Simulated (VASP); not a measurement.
Level of theory: PBEsol GGA, VASP's PBE PAW potentials (set 64) (plane waves; VASP).

VASP input:

### POSCAR
```
Si
1
    3.7766933952     0.0000000000     0.0000000000
    0.0000000000     3.8537687706     0.0000000000
    0.0000000000     0.0000000000     5.4546857097
Si
4
Direct
  0.0000000000   0.0000000000   0.0000000000
  0.5000000000   0.0000000000   0.2500000000
  0.5000000000   0.5000000000   0.5000000000
  0.0000000000   0.5000000000   0.7500000000
```

INCAR:
```
ALGO = Normal
EDIFF = 1E-6
EDIFFG = -0.01
ENCUT = 500
GGA = PS
IBRION = 2
ISIF = 3
ISMEAR = 0
LASPH = .TRUE.
LATTICE_CONSTRAINTS = .FALSE. .FALSE. .TRUE.
LCHARG = .FALSE.
LREAL = .FALSE.
LWAVE = .FALSE.
NELM = 100
NSW = 30
PREC = Accurate
SIGMA = 0.05
SYSTEM = Si
```

KPOINTS:
```
Automatic
0
G
  6 6 4
0 0 0
```

POTCAR, in this order: Si (PBE.64 set). Program: vasp_std.

Output

File OSZICAR:
```
       N       E                     dE             d eps       ncg     rms          rms(c)
DAV:   1     0.283211826831E+02    0.28321E+02   -0.59341E+03  1152   0.103E+03
DAV:   2    -0.210866454762E+02   -0.49408E+02   -0.45488E+02  1584   0.139E+02
DAV:   3    -0.233779928827E+02   -0.22913E+01   -0.22614E+01  1464   0.283E+01
DAV:   4    -0.234142013028E+02   -0.36208E-01   -0.36160E-01  1396   0.443E+00
DAV:   5    -0.234150331797E+02   -0.83188E-03   -0.83142E-03  1460   0.591E-01    0.712E+00
DAV:   6    -0.230946574804E+02    0.32038E+00   -0.15502E-01  1320   0.219E+00    0.429E+00
DAV:   7    -0.229505222774E+02    0.14414E+00   -0.29711E-01  1312   0.309E+00    0.262E-01
DAV:   8    -0.229514926212E+02   -0.97034E-03   -0.16723E-02  1344   0.884E-01    0.983E-02
DAV:   9    -0.229516108699E+02   -0.11825E-03   -0.52989E-04  1404   0.161E-01    0.800E-02
DAV:  10    -0.229516567242E+02   -0.45854E-04   -0.92771E-05  1360   0.621E-02    0.188E-02
DAV:  11    -0.229516559796E+02    0.74464E-06   -0.20652E-06  1124   0.111E-02
   1 F= -.22951656E+02 E0= -.22951656E+02  d E =-.229517E+02
       N       E                     dE             d eps       ncg     rms          rms(c)
DAV:   1    -0.229540042453E+02   -0.23475E-02   -0.10556E-01  1236   0.214E+00    0.137E-01
DAV:   2    -0.229545506058E+02   -0.54636E-03   -0.58413E-03  1368   0.526E-01    0.566E-02
DAV:   3    -0.229545162482E+02    0.34358E-04   -0.93228E-05  1332   0.813E-02    0.310E-02
DAV:   4    -0.229545016358E+02    0.14612E-04   -0.44158E-05  1332   0.444E-02    0.547E-03
DAV:   5    -0.229545013328E+02    0.30296E-06   -0.67758E-06  1236   0.194E-02
   2 F= -.22954501E+02 E0= -.22954501E+02  d E =-.284535E-02
       N       E                     dE             d eps       ncg     rms          rms(c)
DAV:   1    -0.229548201972E+02   -0.31856E-03   -0.65071E-03  1236   0.530E-01    0.333E-02
DAV:   2    -0.229548538119E+02   -0.33615E-04   -0.35481E-04  1376   0.130E-01    0.139E-02
DAV:   3    -0.229548518032E+02    0.20087E-05   -0.57125E-06  1288   0.201E-02    0.767E-03
DAV:   4    -0.229548512387E+02    0.56455E-06   -0.28870E-06  1060   0.114E-02
   3 F= -.22954851E+02 E0= -.22954851E+02  d E =-.319526E-02
```

File OUTCAR:
```
------------------------ aborting loop because EDIFF is reached ----------------------------------------
  FORCE on cell =-STRESS in cart. coord.  units (eV):
  Direction    XX          YY          ZZ          XY          YZ          ZX
  --------------------------------------------------------------------------------------
  Total        1.5144015     -0.0250711      0.0077680      0.0000000      0.0000000      0.0000000
  in kB       30.5253846     -0.5053520      0.1565767      0.0000000      0.0000000      0.0000000
  external PRESSURE =      10.0588698 kB  Pullay stress =       0.0000000 kB
  volume of cell :       79.49
      direct lattice vectors                 reciprocal lattice vectors
     3.776693395  0.000000000  0.000000000     0.264781886  0.000000000  0.000000000
     0.000000000  3.853768771  0.000000000     0.000000000  0.259486248  0.000000000
     0.000000000  0.000000000  5.461262800     0.000000000  0.000000000  0.183107834
 POSITION                                       TOTAL-FORCE (eV/Angst)
 -----------------------------------------------------------------------------------
      0.00000      0.00000      5.45372        -0.000000      0.000000      0.000442
      1.88835      0.00000      1.37286         0.000000      0.000000     -0.000442
      1.88835      1.92688      2.72309         0.000000     -0.000000      0.000442
      0.00000      1.92688      4.10349        -0.000000      0.000000     -0.000442
 -----------------------------------------------------------------------------------
    total drift:                               -0.000000      0.000000     -0.000000
  FREE ENERGIE OF THE ION-ELECTRON SYSTEM (eV)
  ---------------------------------------------------
  free  energy   TOTEN  =       -22.9548512387 eV

  energy  without entropy=      -22.9548512370  energy(sigma->0) =      -22.95485124

 reached required accuracy - stopping structural energy minimisation
```
(Selected blocks of OUTCAR.)

### CONTCAR
```
Si
   1.00000000000000
     3.7766933952000001    0.0000000000000000    0.0000000000000000
     0.0000000000000000    3.8537687705999999    0.0000000000000000
     0.0000000000000000    0.0000000000000000    5.4612628003644028
  Si
     4
Direct
     0.0000000000000000    0.0000000000000000    0.9986185971601496
     0.5000000000000000    0.0000000000000000    0.2513814028398504
     0.5000000000000000    0.5000000000000000    0.4986185971601496
     0.0000000000000000    0.5000000000000000    0.7513814028398504
```

The compound is Si in the diamond structure. This cell is a film held at an in-plane strain of -2 % and +0 %. Symmetry was kept, so distortions that lower it aren't found.
